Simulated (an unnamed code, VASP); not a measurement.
# AlSi3HO8 in two plane-wave programs, part 2 of 2

One calculation is typed for both programs; each brings its own data sets. How far apart do they land? Of the first pair: The structure shown is the start of the unnamed-code relaxation below; VASP solves that cell, so the two are compared at the walk's first step.

VASP 6.6.1 and the unnamed code.

So far: Starting point; the unnamed code: relaxation, PBE with D3(BJ).

## (3) VASP: single point, PBE with D3(BJ), start cell, pair 1

Level of this step: PBE with D3(BJ); plane waves and PAW (Si, Al, H, O) (VASP).

The same cell, functional, mesh and smearing now go to VASP, with its own data sets.

Lines of VASP's logs that name or quote its potential files are left out.

INCAR

```
SYSTEM = AlSi3HO8
PREC = Accurate
ENCUT = 520
EDIFF = 1E-06
NELM = 120
ISMEAR = -1
SIGMA = 0.05
LREAL = .FALSE.
ALGO = Normal
GGA = PE
IVDW = 12
NBANDS = 84
LORBIT = 11
LWAVE = .FALSE.
LCHARG = .FALSE.
ISIF = 2
LASPH = .TRUE.
GGA_COMPAT = .FALSE.
EFERMI = MIDGAP
KPAR = 4
```

POSCAR

```
AlSi3HO8
1.0
    6.8483630000      0.0000000000      0.0000000000
    0.0000000000      6.8483630000      0.0000000000
    0.0000000000      0.0000000000      6.8483630000
Si Al H O
6 2 2 16
Direct
    0.3783260321      0.3912289696      0.4936270171
    0.2939030831      0.9315420342      0.4777509603
    0.7671090157      0.0719469748      0.1759379577
    0.4133190662      0.6595200926      0.8141750080
    0.6482849989      0.6587699863      0.2179149966
    0.1645860478      0.9016529936      0.0290650481
    0.3997640020      0.2569089869      0.9728210961
    0.0351050317      0.4204010506      0.2610159537
    0.1048960168      0.6844340757      0.8004290952
    0.9977750887      0.0381320324      0.5885870828
    0.3722299767      0.1584640008      0.4710220530
    0.6547620212      0.8908940721      0.2743639611
    0.1996310651      0.6968230218      0.9069619995
    0.4235880896      0.4288230633      0.7377900383
    0.4280609833      0.7863750797      0.6179670967
    0.8660960291      0.5879229825      0.2062720682
    0.5346530258      0.5083039553      0.3638019772
    0.8810000288      0.2100059532      0.3277140829
    0.1628999514      0.4832340225      0.4834219506
    0.2575700207      0.8691910753      0.2455230542
    0.2339199893      0.3495000192      0.1279419622
    0.0803079510      0.9229339917      0.5687070034
    0.5618650764      0.6658800067      0.9919861141
    0.9477681017      0.9855550881      0.0383009779
    0.6268940475      0.1940370275      0.0388450495
    0.3027079610      0.0395630313      0.9083480242
```

KPOINTS

```
Automatic mesh
0
Gamma
2 2 2
0 0 0
```

PAW data sets: Si, Al, H and O (PBE family, release 64).

Run with:

```
$ mpirun -np 4 vasp_std
```

Numbers of over 12 decimals in the logs are rounded to 6 here.

The log of the run:

```text
[banner, memory and clock lines left out]
running    4 mpi-ranks, on    1 nodes
 distrk:  each k-point on    1 cores,    4 groups
 distr:  one band on    1 cores,    1 groups

 POSCAR found type information on POSCAR SiAlH O
 POSCAR found :  4 types and      26 ions
|                                                                             |
|               ----> ADVICE to this user running VASP <----                  |
|                                                                             |
|     You have a (more or less) 'large supercell' and for larger cells it     |
|     might be more efficient to use real-space projection operators.         |
|     Therefore, try LREAL= Auto in the INCAR file.                           |
|     Mind: For very accurate calculation, you might also keep the            |
|     reciprocal projection scheme (i.e. LREAL=.FALSE.).                      |
|                                                                             |

 LDA part: xc-table for (Slater+PW92), standard interpolation
 POSCAR, INCAR and KPOINTS ok, starting setup
 FFT: planning ... GRIDC
 FFT: planning ... GRID_SOFT
 FFT: planning ... GRID
 WAVECAR not read
 entering main loop
       N       E                     dE             d eps       ncg     rms          rms(c)
DAV:   1     0.804194942196E+03    0.80419E+03   -0.66175E+04  1344   0.140E+03
DAV:   2    -0.148454862327E+03   -0.95265E+03   -0.92076E+03  1652   0.326E+02
DAV:   3    -0.215449543571E+03   -0.66995E+02   -0.66605E+02  1616   0.913E+01
DAV:   4    -0.216520480520E+03   -0.10709E+01   -0.10678E+01  1640   0.123E+01
DAV:   5    -0.216545835613E+03   -0.25355E-01   -0.25331E-01  1608   0.180E+00    0.395E+01
DAV:   6    -0.188741406250E+03    0.27804E+02   -0.10770E+02  1560   0.360E+01    0.175E+01
DAV:   7    -0.188542822322E+03    0.19858E+00   -0.48564E+00  1696   0.810E+00    0.718E+00
DAV:   8    -0.188362151504E+03    0.18067E+00   -0.51371E-01  1616   0.317E+00    0.274E+00
DAV:   9    -0.188333421349E+03    0.28730E-01   -0.12629E-01  1656   0.208E+00    0.550E-01
DAV:  10    -0.188343882577E+03   -0.10461E-01   -0.60882E-02  1552   0.102E+00    0.417E-01
DAV:  11    -0.188344599106E+03   -0.71653E-03   -0.53566E-03  1552   0.343E-01    0.224E-01
DAV:  12    -0.188346232586E+03   -0.16335E-02   -0.35775E-03  1448   0.255E-01    0.693E-02
DAV:  13    -0.188346263578E+03   -0.30993E-04   -0.48190E-04  1536   0.106E-01    0.532E-02
DAV:  14    -0.188346242610E+03    0.20968E-04   -0.21241E-04  1576   0.642E-02    0.295E-02
DAV:  15    -0.188346234080E+03    0.85305E-05   -0.35331E-05  1560   0.323E-02    0.101E-02
DAV:  16    -0.188346231646E+03    0.24340E-05   -0.93098E-06  1512   0.134E-02    0.524E-03
DAV:  17    -0.188346231404E+03    0.24162E-06   -0.26796E-06  1328   0.874E-03
   1 F= -.19181924E+03 E0= -.19181924E+03  d E =-.323125E-17
```

OUTCAR, selected parts (step 3):

```text
ion  position               nearest neighbor table
   1  0.378  0.391  0.494-  11 1.60  19 1.61  17 1.61  14 1.72   8 2.85   4 2.87
   2  0.294  0.932  0.478-  22 1.59  11 1.64  15 1.66  20 1.67   4 3.07
   3  0.767  0.072  0.176-  25 1.58  18 1.61  12 1.61  24 1.66   5 2.96   8 3.07   6 3.13   7 3.14

  LATTYP: Found a simple cubic cell.
 ALAT       =     6.8483630000

 Subroutine GETGRP returns: Found  1 space group operations
 (whereof  1 operations were pure point group operations)

The static configuration has the point symmetry C_1 .

 Found      8 irreducible k-points:

   k-points           NKPTS =      8   k-points in BZ     NKDIM =      8   number of bands    NBANDS=     84

   dimension x,y,z NGX =    54 NGY =   54 NGZ =   54
   dimension x,y,z NGXF=   108 NGYF=  108 NGZF=  108

   ENCUT  =  520.0 eV  38.22 Ry    6.18 a.u.  12.73 12.73 12.73*2*pi/ulx,y,z

   NELECT =     128.0000    total number of electrons

 k-points in reciprocal lattice and weights: Automatic mesh
   0.00000000  0.00000000  0.00000000       0.125
   0.50000000  0.00000000  0.00000000       0.125
   0.00000000  0.50000000  0.00000000       0.125
   0.00000000  0.00000000  0.50000000       0.125
   0.50000000  0.50000000  0.00000000       0.125
   0.00000000  0.50000000  0.50000000       0.125
   0.50000000  0.00000000  0.50000000       0.125
   0.50000000  0.50000000  0.50000000       0.125

 average (electrostatic) potential at core
       1 -87.0160       2 -87.4332       3 -85.7977       4 -88.4908       5 -86.9448
       6 -87.2819       7 -76.0246       8 -75.3134       9 -39.8205      10 -36.5841
      11 -72.8788      12 -72.5403      13 -76.8485      14 -74.3350      15 -73.6540
      16 -71.6360      17 -72.9918      18 -70.7007      19 -71.2907      20 -72.7759
      21 -70.8220      22 -72.6326      23 -73.6411      24 -72.4864      25 -71.4901
      26 -71.9020

 E-fermi :   3.8712

 k-point     1 :       0.0000    0.0000    0.0000
  band No.  band energies     occupation
    ...
     60       1.0097      2.00000
     61       1.1535      2.00000
     62       1.2246      2.00000
     63       1.6252      2.00000
     64       1.8634      2.00000
     65       5.8497      0.00000
     66       8.1117      0.00000
     67       8.4405      0.00000
     68       8.7093      0.00000
     69       8.9266      0.00000
    ...

 k-point     2 :       0.5000    0.0000    0.0000
  band No.  band energies     occupation
    ...
     60       1.0738      2.00000
     61       1.2116      2.00000
     62       1.3383      2.00000
     63       1.5635      2.00000
     64       1.8373      2.00000
     65       6.6491      0.00000
     66       7.2523      0.00000
     67       8.4543      0.00000
     68       8.6319      0.00000
     69       8.9676      0.00000
    ...

 k-point     3 :       0.0000    0.5000    0.0000
  band No.  band energies     occupation
    ...
     60       0.9437      2.00000
     61       1.1279      2.00000
     62       1.3087      2.00000
     63       1.6074      2.00000
     64       1.8927      2.00000
     65       6.7195      0.00000
     66       7.4888      0.00000
     67       8.1276      0.00000
     68       8.6605      0.00000
     69       8.7955      0.00000
    ...

 Edisp (eV)   -3.47301

  Total      17.34470    10.98697     2.51961    -3.11794     8.02718    -2.20810
  in kB      86.52011    54.80599    12.56850   -15.55315    40.04176   -11.01461
  external pressure =       51.30 kB  Pullay stress =        0.00 kB

  energy-cutoff  :      520.00
  volume of cell :      321.19
      direct lattice vectors                 reciprocal lattice vectors
     6.848363000  0.000000000  0.000000000     0.146020297  0.000000000  0.000000000
     0.000000000  6.848363000  0.000000000     0.000000000  0.146020297  0.000000000
     0.000000000  0.000000000  6.848363000     0.000000000  0.000000000  0.146020297

 POSITION                                       TOTAL-FORCE (eV/Angst)
 -----------------------------------------------------------------------------------
      2.59091      2.67928      3.38054        -1.509361     -0.036096     -0.624783
      2.01275      6.37954      3.27181         0.210093      1.189629     -1.478799
      5.25344      0.49272      1.20489         1.691944      1.185499      0.207330
      2.83056      4.51663      5.57577         3.675060     -0.443050     -1.351529
      4.43969      4.51150      1.49236         0.433329      0.131490      0.193780
      1.12715      6.17485      0.19905        -0.754323      3.867578      3.455177
      2.73773      1.75941      6.66223        -0.031005      0.241444     -0.297317
      0.24041      2.87906      1.78753        -0.082419     -2.065532      1.916426
      0.71837      4.68725      5.48163        -0.961253     -0.185888     -0.719873
      6.83313      0.26114      4.03086         0.223089     -0.191467     -0.488569
      2.54917      1.08522      3.22573         0.918204     -1.210471      0.372098
      4.48405      6.10117      1.87894        -0.807624     -1.102584      1.109534
      1.36715      4.77210      6.21120        -3.013449     -1.782924     -0.104349
      2.90089      2.93674      5.05265         0.340229     -0.355800      1.026633
      2.93152      5.38538      4.23206         0.283301      0.556073     -0.384419
      5.93134      4.02631      1.41263         0.453679      0.857579     -1.008260
      3.66150      3.48105      2.49145         0.469225      0.453862     -0.220500
      6.03341      1.43820      2.24430         0.451831      0.467688      0.346978
      1.11560      3.30936      3.31065        -0.499750      0.271992      0.003664
      1.76393      5.95254      1.68143         0.444690     -0.916191      0.583667
      1.60197      2.39350      0.87619        -0.122999      0.969416     -0.561939
      0.54998      6.32059      3.89471        -1.685375     -0.286943      1.496439
      3.84786      4.56019      6.79348        -0.442233     -0.096593     -0.377224
      6.49066      6.74944      0.26230        -0.237503     -1.230976     -1.025503
      4.29320      1.32884      0.26602         0.478502      0.649181     -0.470737
      2.07305      0.27094      6.22070         0.074119     -0.936916     -1.597924
 -----------------------------------------------------------------------------------
    total drift:                                0.001919     -0.000493     -0.000395

  FREE ENERGIE OF THE ION-ELECTRON SYSTEM (eV)
  ---------------------------------------------------
  free  energy   TOTEN  =      -191.8192445476 eV

  energy  without entropy=     -191.8192445476  energy(sigma->0) =     -191.81924455

 total charge
# of ion       s       p       d       tot
------------------------------------------
    1        0.647   0.982   0.000   1.629
    2        0.628   0.945   0.000   1.573
    3        0.659   1.022   0.000   1.681
    4        0.655   1.017   0.000   1.672
    5        0.640   0.984   0.000   1.624
    6        0.660   1.029   0.000   1.688
    7        0.356   0.474   0.000   0.830
    8        0.345   0.456   0.000   0.801
    9        0.567   0.124   0.000   0.692
   10        0.582   0.120   0.000   0.702
   11        1.542   3.704   0.000   5.246
   12        1.553   3.697   0.000   5.250
   13        1.566   3.803   0.000   5.370
   14        1.549   3.667   0.000   5.216
   15        1.548   3.685   0.000   5.233
   16        1.553   3.704   0.000   5.257
   17        1.543   3.704   0.000   5.247
   18        1.551   3.609   0.000   5.160
   19        1.557   3.616   0.000   5.173
   20        1.540   3.683   0.000   5.223
   21        1.551   3.629   0.000   5.180
   22        1.551   3.693   0.000   5.244
   23        1.547   3.698   0.000   5.245
   24        1.549   3.687   0.000   5.236
   25        1.552   3.692   0.000   5.244
   26        1.561   3.699   0.000   5.259
--------------------------------------------------
tot         30.553  66.121   0.000  96.673

[... 3 further parts left out ...]
```

The run ends at a pressure of 5.13 GPa, with forces up to 5.2 eV/Å.

## (4) Side by side

Known differences besides the potentials themselves: the cutoff is 420 eV in the unnamed code and 520 eV in VASP. Total energies have different zeros and are not compared.

Forces on 10 of the 26 atoms, those with the largest forces and the largest differences (eV/Å; atoms numbered as in POSCAR):

```csv
atom,"unnamed code x, y, z","VASP x, y, z"
Si1,"-1.593, 0.002, -0.637","-1.509, -0.036, -0.625"
Si2,"0.136, 1.218, -1.452","0.210, 1.190, -1.479"
Si3,"1.699, 1.215, 0.238","1.692, 1.185, 0.207"
Si4,"3.642, -0.446, -1.375","3.675, -0.443, -1.352"
Si6,"-0.746, 3.950, 3.435","-0.754, 3.868, 3.455"
Al8,"-0.070, -2.078, 1.894","-0.082, -2.066, 1.916"
H9,"-0.887, -0.156, -0.669","-0.961, -0.186, -0.720"
O13,"-3.032, -1.834, -0.119","-3.013, -1.783, -0.104"
O19,"-0.420, 0.237, 0.010","-0.500, 0.272, 0.004"
O22,"-1.684, -0.265, 1.477","-1.685, -0.287, 1.496"
```

The forces differ by 34 meV/Å r.m.s., which is 2.9 % of the r.m.s. force of 1.142 eV/Å (both taken over all components).

## (5) the unnamed code: relaxation, PBE with D3(BJ)

This run makes the geometry at which the two programs are then compared. The cell compared in this pair holds 319.20 Å³, against 321.19 Å³ for the pair before.

The structure compared here is the end of the unnamed-code relaxation.

This is the run of step 2 again, met here at its other cell.

## (6) VASP: single point, PBE with D3(BJ), cell relaxed in part, pair 2

The same cell, functional, mesh and smearing now go to VASP, with its own data sets.

INCAR, as its differences from that of step 3:

```diff
@@ -2,3 +2,3 @@
 PREC = Accurate
-ENCUT = 520
+ENCUT = 600
 EDIFF = 1E-06
```

POSCAR

```
AlSi3HO8
1.0
    6.8342205171      0.0000000000      0.0000000000
    0.0000000000      6.8342205171      0.0000000000
    0.0000000000      0.0000000000      6.8342205171
Si Al H O
6 2 2 16
Direct
    0.3773314544      0.3899411868      0.4911782398
    0.2864625127      0.9417915933      0.4848495401
    0.7762143015      0.0704515501      0.1792643818
    0.4066179154      0.6622597716      0.8116888663
    0.6594147584      0.6535547967      0.2146451548
    0.1630221303      0.9154979256      0.0439799861
    0.4084640609      0.2578957240      0.9712361022
    0.0353822160      0.4030976679      0.2721208492
    0.0812073128      0.7276365547      0.7839228361
    0.9781235815      0.0268877521      0.5257926518
    0.3994391102      0.1526939888      0.4764079039
    0.6639053592      0.8836420009      0.2846258324
    0.1693812314      0.6970159913      0.8968353718
    0.4287517935      0.4269779216      0.7420568823
    0.4257004125      0.7918723620      0.6156510291
    0.8769070621      0.5785276349      0.1820202539
    0.5440639965      0.5095619015      0.3695411601
    0.9017635056      0.1888800213      0.3420635496
    0.1588447260      0.4748988897      0.4886164730
    0.2464672329      0.8625278204      0.2600389623
    0.2336952609      0.3529425727      0.1217173126
    0.0734936692      0.9404335784      0.5945466271
    0.5439426280      0.6666773573      0.9993337041
    0.9372811300      0.9731922082      0.0242169585
    0.6421960863      0.2155176273      0.0531633993
    0.3189485517      0.0276666004      0.9107769717
```

KPOINTS is that of step 3.

Run with:

```
$ mpirun -np 4 vasp_std
```

The log of the run:

```text
[banner, memory and clock lines left out]
running    4 mpi-ranks, on    1 nodes
[...]
[... a notice as in an earlier step ...]

 LDA part: xc-table for (Slater+PW92), standard interpolation
 POSCAR, INCAR and KPOINTS ok, starting setup
[...]
entering main loop
       N       E                     dE             d eps       ncg     rms          rms(c)
DAV:   1     0.850898232035E+03    0.85090E+03   -0.70902E+04  1344   0.156E+03
DAV:   2    -0.146857960584E+03   -0.99776E+03   -0.96555E+03  1688   0.337E+02
DAV:   3    -0.214919756723E+03   -0.68062E+02   -0.67682E+02  1632   0.924E+01
DAV:   4    -0.215987382160E+03   -0.10676E+01   -0.10645E+01  1648   0.125E+01
[...]
DAV:  15    -0.190211190739E+03    0.11799E-04   -0.35997E-05  1608   0.336E-02    0.862E-03
DAV:  16    -0.190211187592E+03    0.31464E-05   -0.78723E-06  1600   0.125E-02    0.485E-03
DAV:  17    -0.190211187241E+03    0.35120E-06   -0.31516E-06  1400   0.889E-03
   1 F= -.19369567E+03 E0= -.19369567E+03  d E =-.199469E-19
```

Hardware: 4 MPI ranks of AMD EPYC 9R45 (Zen 5), shared host.

Parts of OUTCAR (step 6):

```text
 Edisp (eV)   -3.48448

  Total       2.13743     0.90955    -4.03687    -1.30621     8.00370     0.55241
  in kB      10.72843     4.56529   -20.26226    -6.55629    40.17302     2.77273
  external pressure =       -1.66 kB  Pullay stress =        0.00 kB

 POSITION                                       TOTAL-FORCE (eV/Angst)
 -----------------------------------------------------------------------------------
      2.57877      2.66494      3.35682         0.103361     -0.013920      0.005603
      1.95775      6.43641      3.31357         0.079045     -0.037876     -0.016746
      5.30482      0.48148      1.22513        -0.023806     -0.042408     -0.034724
      2.77892      4.52603      5.54726        -0.022614     -0.013055      0.038827
      4.50659      4.46654      1.46693        -0.058958     -0.012351     -0.018329
      1.11413      6.25671      0.30057         0.007838     -0.107564     -0.002336
      2.79153      1.76252      6.63764         0.021764      0.025926     -0.058390
      0.24181      2.75486      1.85973        -0.005802      0.009961      0.005464
      0.55499      4.97283      5.35750        -0.071132      0.017860     -0.067517
      6.68471      0.18376      3.59338        -0.056982      0.029639      0.007312
      2.72985      1.04354      3.25588        -0.035916      0.004002      0.017207
      4.53728      6.03900      1.94520        -0.000812      0.024406     -0.002439
      1.15759      4.76356      6.12917         0.082189      0.029825      0.025124
      2.93018      2.91806      5.07138        -0.006796     -0.045327      0.008765
[...]
-----------------------------------------------------------------------------------
    total drift:                               -0.001572     -0.001198      0.001307

  FREE ENERGIE OF THE ION-ELECTRON SYSTEM (eV)
  ---------------------------------------------------
  free  energy   TOTEN  =      -193.6956662324 eV

  energy  without entropy=     -193.6956662324  energy(sigma->0) =     -193.69566623

[... 1 part as in an earlier step ...]

[... 2 further parts left out ...]
[key lines of the parts left out:]
E-fermi :   3.7232
```

The run ends at a pressure of -0.17 GPa, with forces up to 0.11 eV/Å.

## (7) Comparison

What differs besides the data sets and the points named for the pairs above, as far as they apply: the cutoff is 420 eV in the unnamed code and 600 eV in VASP; the unnamed code's pressure holds a Pulay correction, VASP's none. Total energies have different zeros and are not compared.

Both answers:

```csv
quantity,unnamed code,VASP,difference
pressure (GPa),-0.05,-0.17,+0.12
gap on the k mesh (eV),4.479,4.478,+0.001
```

Forces on 8 of the 26 atoms, those with the largest forces and the largest differences (eV/Å; atoms numbered as in POSCAR):

```csv
atom,"unnamed code x, y, z","VASP x, y, z"
Si1,"0.007, 0.011, -0.011","0.103, -0.014, 0.006"
Si2,"-0.003, -0.006, -0.008","0.079, -0.038, -0.017"
Si6,"0.017, -0.026, -0.010","0.008, -0.108, -0.002"
Al7,"-0.011, 0.006, -0.012","0.022, 0.026, -0.058"
H9,"-0.006, 0.019, -0.016","-0.071, 0.018, -0.068"
H10,"0.017, -0.013, 0.021","-0.057, 0.030, 0.007"
O13,"0.034, -0.001, 0.003","0.082, 0.030, 0.025"
O18,"0.007, 0.012, 0.003","0.052, 0.038, 0.040"
```

The forces differ by 33 meV/Å r.m.s., where the r.m.s. force is 0.011 eV/Å in the unnamed code and 0.035 eV/Å in VASP: the atoms lie near their places of rest in the unnamed code, so a percentage would say little (all taken over all components). A gap on the mesh is an upper bound, since the band edges may lie between its points.

## (8) Summary of results

```yaml
r_m_s_force_difference_single_point_pbe_with_d3_bj_start_cell_pair_1: 2.9 % of the r.m.s. force
r_m_s_force_difference_single_point_pbe_with_d3_bj_cell_relaxed_in_part_pair_2: 33 meV/Å
```

What this shows: The r.m.s. force difference is 33 meV/Å (single point, PBE with D3(BJ), cell relaxed in part, pair 2), beyond the 12 meV/Å picked in this series as the mark of a large difference. What causes the difference of the single point, PBE with D3(BJ), cell relaxed in part, pair 2 pair stays open here. Such differences can come from data sets, numerical settings and the points named under the comparisons, not from the functional's error against experiment.

[Lines on the potential files, build, host, timing and source positions are cut from VASP's logs without a mark.]

[Logs are printed without paths, hosts, clocks, repeated set-up lines and the standing remarks that a program may print on its own settings, such as how far it seeks lower states.]

[Hosts, paths, dates, database ids (printed as entryN), source tags and the programs' standing remarks are cut or masked in the printed files.]

[VASP runs that did not converge can be left out without a line of their own.]
